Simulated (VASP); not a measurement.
# Zn7CdSe8 (F-43m) in VASP: further runs, part 2 of 2

VASP 6.6.1. The steps go on from the part before.

### 4 Relaxation of cell and atoms, PBEsol

INCAR reads:

```
SYSTEM = Zn7CdSe8
PREC     = Accurate       ! precision mode
ENCUT    = 600            ! plane-wave cutoff, eV
EDIFF    = 1E-6           ! SCF threshold, eV
ISMEAR   = 0              ! smearing method
SIGMA    = 0.03           ! smearing width, eV
LREAL    = .FALSE.        ! projectors in reciprocal space
LASPH    = .TRUE.         ! aspherical terms in the spheres
NELM     = 80             ! most SCF steps
ALGO     = Normal         ! electronic algorithm
ISIF     = 3              ! what is computed and relaxed
LWAVE    = .FALSE.        ! write WAVECAR
LCHARG   = .FALSE.        ! write CHGCAR
GGA      = PS             ! functional
IBRION   = 2              ! ionic algorithm
NSW      = 90             ! ionic steps
EDIFFG   = -0.01          ! ionic threshold
KPAR     = 2
```

KPOINTS reads:

```
Automatic mesh
0
G
  4 4 4
  0 0 0
```

POSCAR reads:

```
Zn7CdSe8
1.0
   -5.7267178000      0.0000000000      5.7267178000
   -5.7267178000     -5.7267178000      0.0000000000
    0.0000000000     -5.7267178000      5.7267178000
Cd Zn Se
1 7 8
Direct
    0.0000000000      0.5000000000      0.0000000000
    0.0000000000      0.0000000000      0.0000000000
    0.0000000000      0.5000000000      0.5000000000
    0.0000000000      0.0000000000      0.5000000000
    0.5000000000      0.5000000000      0.0000000000
    0.5000000000      0.0000000000      0.0000000000
    0.5000000000      0.5000000000      0.5000000000
    0.5000000000      0.0000000000      0.5000000000
    0.1250000000      0.1250000000      0.1250000000
    0.1250000000      0.6250000000      0.1250000000
    0.1250000000      0.1250000000      0.6250000000
    0.1250000000      0.6250000000      0.6250000000
    0.6250000000      0.1250000000      0.1250000000
    0.6250000000      0.6250000000      0.1250000000
    0.6250000000      0.1250000000      0.6250000000
    0.6250000000      0.6250000000      0.6250000000
```

Potentials or basis: VASP PAW PBE potentials, release 64 (Cd, Zn, Se).

On the command line:

```sh
$ cat potpaw_PBE.64/Cd/POTCAR potpaw_PBE.64/Zn/POTCAR potpaw_PBE.64/Se/POTCAR > POTCAR
$ mpirun -np 2 vasp_std > vasp.out
```

OUTCAR:

```text
SYSTEM = Zn7CdSe8
   PREC = Accurate
   ENCUT = 600
   EDIFF = 1E-6
   ISMEAR = 0
   LREAL = .FALSE.
   LASPH = .TRUE.
   NELM = 80
   ISIF = 3
   GGA = PS
   IBRION = 2
   NSW = 90
   EDIFFG = -0.01

 ion  position               nearest neighbor table
   1  0.000  0.500  0.000-   9 2.48  10 2.48  12 2.48  14 2.48
   2  0.000  0.000  0.000-   9 2.48  10 2.48  11 2.48  13 2.48
   3  0.000  0.500  0.500-  10 2.48  11 2.48  12 2.48  16 2.48
   4  0.000  0.000  0.500-   9 2.48  11 2.48  12 2.48  15 2.48
   5  0.500  0.500  0.000-  10 2.48  13 2.48  14 2.48  16 2.48
   6  0.500  0.000  0.000-   9 2.48  13 2.48  14 2.48  15 2.48
[... 8 lines left out ...]
  15  0.625  0.125  0.625-   4 2.48   6 2.48   7 2.48   8 2.48
  16  0.625  0.625  0.625-   3 2.48   5 2.48   7 2.48   8 2.48

  LATTYP: Found a face centered cubic cell.
 ALAT       =    11.4534356000

  Lattice vectors:

 A1 = (  -5.7267178000,   0.0000000000,   5.7267178000)
 A2 = (  -5.7267178000,  -5.7267178000,   0.0000000000)
 A3 = (   0.0000000000,  -5.7267178000,   5.7267178000)

Analysis of symmetry for initial positions (statically):
=====================================================================
 Subroutine PRICEL returns:
 Original cell was already a primitive cell.

 Routine SETGRP: Setting up the symmetry group for a
 face centered cubic supercell.

 Subroutine GETGRP returns: Found 24 space group operations
 (whereof  4 operations were pure point group operations)
 out of a pool of 48 trial point group operations.

The static configuration has the point symmetry C_2v.
 The point group associated with its full space group is T_d .

Analysis of symmetry for dynamics (positions and initial velocities):
=====================================================================
 Subroutine PRICEL returns:
 Original cell was already a primitive cell.

 Routine SETGRP: Setting up the symmetry group for a
 face centered cubic supercell.

 Subroutine GETGRP returns: Found 24 space group operations
 (whereof  4 operations were pure point group operations)
 out of a pool of 48 trial point group operations.

The dynamic configuration has the point symmetry C_2v.
 The point group associated with its full space group is T_d .

 Subroutine INISYM returns: Found 24 space group operations
 (whereof  4 operations are pure point group operations),
 and found     1 'primitive' translations

----------------------------------------------------------------------------------------

                                     Primitive cell

  volume of cell :     375.6188

  direct lattice vectors                    reciprocal lattice vectors
    -5.726717800  0.000000000  5.726717800    -0.087310047  0.087310047  0.087310047
    -5.726717800 -5.726717800  0.000000000    -0.087310047 -0.087310047 -0.087310047
     0.000000000 -5.726717800  5.726717800     0.087310047 -0.087310047  0.087310047

  length of vectors
     8.098801981  8.098801981  8.098801981     0.151225437  0.151225437  0.151225437

  position of ions in fractional coordinates (direct lattice)
     0.000000000  0.500000000  0.000000000
[... 81 lines left out ...]
   ISTART =      0    job   : 0-new  1-cont  2-samecut
   ICHARG =      2    charge: 1-file 2-atom 10-const
   ISPIN  =      1    spin polarized calculation?
   LNONCOLLINEAR =      F non collinear calculations
   LSORBIT =      F    spin-orbit coupling
   LASPH  =      T    aspherical Exc in radial PAW
   ENCUT  =  600.0 eV  44.10 Ry    6.64 a.u.  16.18 16.18 16.18*2*pi/ulx,y,z
   NELM   =     80;   NELMIN=  2; NELMDL= -5     # of ELM steps
   EDIFF  = 0.1E-05   stopping-criterion for ELM
   LREAL  =      F    real-space projection
   EDIFFG = -.1E-01   stopping-criterion for IOM
   NSW    =     90    number of steps for IOM
   IBRION =      2    ionic relax: 0-MD 1-quasi-New 2-CG
   NFREE  =      1    steps in history (QN), initial steepest desc. (CG)
   ISIF   =      3    stress and relaxation
   ISYM   =      2    0-nonsym 1-usesym 2-fastsym
   POTIM  = 0.5000    time-step for ionic-motion
   TEBEG  =    0.0;   TEEND  =   0.0 temperature during run
   PSTRESS=    0.0 pullay stress
   NELECT =     144.0000    total number of electrons
   NUPDOWN=      -1.0000    fix difference up-down
   EMIN   =  10.00;   EMAX   =-10.00  energy-range for DOS
   EFERMI =   0.00;   METHOD = LEGACY
   ISMEAR =     0;   SIGMA  =   0.03  broadening in eV -4-tet -1-fermi 0-gaus
   EFERMI_NEDOS =   21; number of points for ismear=-14 and -15
   IALGO  =     38    algorithm
   IMIX   =      4    mixing-type and parameters
     AMIX     =   0.40;   BMIX     =  1.00
     AMIX_MAG =   1.60;   BMIX_MAG =  1.00
  volume/ion in A,a.u.               =      23.48       158.43
  Fermi-wavevector in a.u.,A,eV,Ry     =   1.189268  2.247391 19.243527  1.414359
  Thomas-Fermi vector in A             =   2.325379
   LORBIT       =      0    0 simple, 1 ext, 2 COOP (PROOUT), +10 PAW based schemes
   GGA     = PS    functional components
   LHFCALC =     F    Hartree Fock is set to
   AEXX    =    0.0000 exact exchange contribution
   IVDW    =     0    specifies the selected vdW correction
   LEPSILON=     F    determine dielectric tensor
   LRPA    =     F    only Hartree local field effects (RPA)
 conjugate gradient relaxation of ions
 non-spin polarized calculation
 Gauss-broadening in eV      SIGMA  =   0.03
  energy-cutoff  :      600.00
  volume of cell :      375.62
 maximum number of plane-waves:     12568
 NGX is ok and might be reduce to    70
   NGX = 33   NGY = 33   NGZ = 33

--------------------------------------- Ionic step        1  -------------------------------------------

 number of electron     144.0000054 magnetization

 Free energy of the ion-electron system (eV)
  ---------------------------------------------------
  ext. energy  EPLUGINS =         0.00000000
  ---------------------------------------------------
  free energy    TOTEN  =       -53.09979164 eV

  energy without entropy =      -53.09979164  energy(sigma->0) =      -53.09979164

------------------------ aborting loop because EDIFF is reached ----------------------------------------

  FORCE on cell =-STRESS in cart. coord.  units (eV):
  Direction    XX          YY          ZZ          XY          YZ          ZX
  --------------------------------------------------------------------------------------
  -------------------------------------------------------------------------------------
  Total       -1.1675644     -1.1675644     -1.1675644     -0.0000000      0.0000000     -0.0000000
  in kB       -4.9801689     -4.9801689     -4.9801689     -0.0000000      0.0000000     -0.0000000
  external PRESSURE =      -4.9801689 kB  Pullay stress =       0.0000000 kB
[... 131 lines left out ...]
  FREE ENERGIE OF THE ION-ELECTRON SYSTEM (eV)
  ---------------------------------------------------
  free  energy   TOTEN  =       -53.4217114180 eV

  energy  without entropy=      -53.4217114180  energy(sigma->0) =      -53.42171142

[... ionic steps 4 to 7 ...]

--------------------------------------- Ionic step        8  -------------------------------------------

 number of electron     144.0000048 magnetization

------------------------ aborting loop because EDIFF is reached ----------------------------------------
[... 95 lines left out ...]
--------------------------------------- Ionic step       10  -------------------------------------------

 number of electron     144.0000046 magnetization

 Free energy of the ion-electron system (eV)
  ---------------------------------------------------
  ext. energy  EPLUGINS =         0.00000000
  ---------------------------------------------------
  free energy    TOTEN  =       -53.42781171 eV

  energy without entropy =      -53.42781171  energy(sigma->0) =      -53.42781171

 E-fermi :   1.6582     XC(G=0):  -9.5273

 val. band max:        1.5123281602   @ k =   0.0000   0.0000   0.0000
 cond. band min:       2.5715097389   @ k =   0.0000   0.0000   0.0000
 fundamental gap:      1.0591815787
 Fermi energy:         1.6582333307

 k-point     1 :       0.0000    0.0000    0.0000
  band No.  band energies     occupation
      1     -11.7759      2.00000
      2     -11.0201      2.00000
      3     -11.0201      2.00000
      4     -11.0201      2.00000
      5     -10.9884      2.00000
      6     -10.7537      2.00000
[... 685 lines left out ...]
     83       6.3793      0.00000
     84       6.3919      0.00000
 [bands above 84 left out]

------------------------ aborting loop because EDIFF is reached ----------------------------------------

  FORCE on cell =-STRESS in cart. coord.  units (eV):
  Direction    XX          YY          ZZ          XY          YZ          ZX
  --------------------------------------------------------------------------------------
  -------------------------------------------------------------------------------------
  Total        0.0143227      0.0143227      0.0143227      0.0000000      0.0000000      0.0000000
  in kB        0.0620287      0.0620287      0.0620287      0.0000000      0.0000000      0.0000000
  external PRESSURE =       0.0620287 kB  Pullay stress =       0.0000000 kB
[... 31 lines left out ...]
  FREE ENERGIE OF THE ION-ELECTRON SYSTEM (eV)
  ---------------------------------------------------
  free  energy   TOTEN  =       -53.4278117126 eV

  energy  without entropy=      -53.4278117126  energy(sigma->0) =      -53.42781171

 reached required accuracy - stopping structural energy minimisation
```

Run time: 41 min. Hardware: 2 MPI ranks of Intel Xeon Platinum 8259CL at 2.50GHz (Skylake/Cascade Lake), shared host; peak memory 0.92 GiB.

What came out:

- Free energy: -53.4278 eV
- Relaxed volume: 23.12 Å³/atom
- Relaxed cell: a = 8.058 Å, b = 8.058 Å, c = 8.058 Å, α = 60.00°, β = 60.00°, γ = 60.00°
- Space group after relaxing (to 0.05 Å): F-43m (No. 216)
- Energy gained by relaxing: 20.5 meV/atom
- Ionic steps: 10
- Pressure after relaxing: 0.0 GPa
- Band gap on the k mesh: 1.06 eV, direct

Step by step:
| step | energy change (eV) | largest force (eV/Å) | pressure (GPa) | volume (Å³) |
| --- | --- | --- | --- | --- |
| 1 | 0.0000 | 1.4421 | -0.50 | 375.62 |
| 2 | -0.2785 | 0.5199 | -0.17 | 371.67 |
| 3 | -0.3219 | 0.1274 | 0.16 | 369.22 |
| 4 | -0.3220 | 0.1228 | 0.14 | 369.35 |
| 5 | -0.3263 | 0.0649 | -0.07 | 370.50 |
| 6 | -0.3269 | 0.0366 | -0.18 | 371.07 |
| 7 | -0.3279 | 0.0166 | 0.02 | 369.76 |
| 8 | -0.3280 | 0.0160 | 0.02 | 369.85 |
| 9 | -0.3280 | 0.0158 | 0.02 | 369.88 |
| 10 | -0.3280 | 0.0072 | 0.01 | 369.95 |

Final structure:
```
CELL_PARAMETERS angstrom
-5.69776 0.00000 5.69776
-5.69776 -5.69776 0.00000
0.00000 -5.69776 5.69776
ATOMIC_POSITIONS crystal
Cd 0.00000 0.50000 0.00000
Zn 0.99906 0.00094 0.99906
Zn 0.99906 0.49906 0.50094
Zn 0.99906 0.00094 0.50094
Zn 0.50094 0.49906 0.99906
Zn 0.50094 0.00094 0.99906
Zn 0.50094 0.49906 0.50094
Zn 0.50000 0.00000 0.50000
Se 0.13082 0.10755 0.13082
Se 0.13082 0.63082 0.13082
Se 0.12478 0.12507 0.62507
Se 0.13082 0.63082 0.60755
Se 0.62507 0.12507 0.12478
Se 0.60755 0.63082 0.13082
Se 0.62507 0.12507 0.62507
Se 0.62507 0.62478 0.62507
```

Caveat: the PAW data sets were made with another functional, which shifts forces and pressure a little.

### 5 Relaxation of cell and atoms, PBEsol

This run uses another cell than the first one, of 23.12 Å³/atom, 0.985 times its volume.

Changes to INCAR since step 4:

```diff
@@ -3,3 +3,3 @@
 ENCUT    = 600            ! plane-wave cutoff, eV
-EDIFF    = 1E-6           ! SCF threshold, eV
+EDIFF    = 1E-7           ! SCF threshold, eV
 ISMEAR   = 0              ! smearing method
@@ -16,3 +16,3 @@
 NSW      = 90             ! ionic steps
-EDIFFG   = -0.01          ! ionic threshold
+EDIFFG   = -0.005         ! ionic threshold
 KPAR     = 2
```

KPOINTS is that of step 4.

POSCAR reads:

```
Zn7CdSe8                                
1.0
   -5.6977633121     -0.0000000000      5.6977633121
   -5.6977633121     -5.6977633121      0.0000000000
    0.0000000000     -5.6977633121      5.6977633121
  Cd              Zn              Se            
     1     7     8
Direct
     0.0000000000000000    0.5000000000000000    0.0000000000000000
     0.9990619620742496    0.0009380379257506    0.9990619620742496
     0.9990619620742496    0.4990619620742495    0.5009380379257504
     0.9990619620742496    0.0009380379257506    0.5009380379257504
     0.5009380379257504    0.4990619620742495    0.9990619620742496
     0.5009380379257504    0.0009380379257506    0.9990619620742496
     0.5009380379257504    0.4990619620742495    0.5009380379257504
     0.5000000000000000    0.0000000000000000    0.5000000000000000
     0.1308182740218592    0.1075451779344225    0.1308182740218592
     0.1308182740218592    0.6308182740218591    0.1308182740218592
     0.1247822642228504    0.1250725785923832    0.6250725785923833
     0.1308182740218592    0.6308182740218591    0.6075451779344224
     0.6250725785923833    0.1250725785923832    0.1247822642228504
     0.6075451779344224    0.6308182740218591    0.1308182740218592
     0.6250725785923833    0.1250725785923832    0.6250725785923833
     0.6250725785923833    0.6247822642228504    0.6250725785923833
```

On the command line:

```sh
$ cat potpaw_PBE.64/Cd/POTCAR potpaw_PBE.64/Zn/POTCAR potpaw_PBE.64/Se/POTCAR > POTCAR
$ mpirun -np 2 vasp_std > vasp.out
```

Wall time 9.9 min (2 MPI ranks of Intel Xeon Platinum 8259CL at 2.50GHz (Skylake/Cascade Lake), shared host); peak memory 0.75 GiB.

It converged, with:

* Free energy: -53.4266 eV
* Relaxed volume: 23.13 Å³/atom
* Relaxed cell: a = 8.059 Å, b = 8.059 Å, c = 8.059 Å, α = 60.00°, β = 60.00°, γ = 60.00°
* Space group after relaxing (to 0.05 Å): F-43m (No. 216)
* Energy gained by relaxing: 0.0 meV/atom
* Ionic steps: 2
* Pressure after relaxing: 0.0 GPa
* Largest force after relaxing: 0.004 eV/Å
* Band gap on the k mesh: 1.06 eV, direct

Forces in eV/Å, atoms in the order of the input:
```
Cd   0.000  0.000  0.000
Zn   0.000  0.000 -0.001
Zn   0.001  0.000  0.000
Zn   0.000 -0.001  0.000
Zn   0.000  0.001  0.000
Zn  -0.001  0.000  0.000
Zn   0.000  0.000  0.001
Zn   0.000  0.000  0.000
Se   0.000  0.000  0.000
Se   0.000  0.000  0.000
Se  -0.002  0.002  0.002
Se   0.000  0.000  0.000
Se   0.002 -0.002  0.002
Se   0.000  0.000  0.000
Se   0.002  0.002 -0.002
Se  -0.002 -0.002 -0.002
```

Final structure:
```
Cd Zn Se
1.0
    -5.69826    0.00000    5.69826
    -5.69826   -5.69826    0.00000
     0.00000   -5.69826    5.69826
Cd Zn Se
1 7 8
Direct
  0.00000 0.50000 0.00000
  0.99906 0.00094 0.99906
  0.99906 0.49906 0.50094
  0.99906 0.00094 0.50094
  0.50094 0.49906 0.99906
  0.50094 0.00094 0.99906
  0.50094 0.49906 0.50094
  0.50000 0.00000 0.50000
  0.13082 0.10753 0.13082
  0.13082 0.63082 0.13082
  0.12484 0.12505 0.62505
  0.13082 0.63082 0.60753
  0.62505 0.12505 0.12484
  0.60753 0.63082 0.13082
  0.62505 0.12505 0.62505
  0.62505 0.62484 0.62505
```

Levels at points of the mesh, in eV from the valence-band top:
```csv
k point,band 68,band 69,band 70,band 71,band 72,band 73,band 74,band 75,band 76,band 77
"(0.00, 0.00, 0.00)",-0.79,-0.79,0.00,0.00,0.00,1.06,2.38,2.38,2.38,2.49
"(0.50, 0.00, 0.00)",-1.54,-0.57,-0.57,-0.39,-0.39,2.49,2.66,3.45,3.53,3.53
"(0.50, 0.50, 0.00)",-1.25,-1.09,-0.89,-0.79,-0.79,3.72,3.76,3.76,3.81,3.93
```

Caveat: the PAW data sets were made with another functional, which shifts forces and pressure a little.
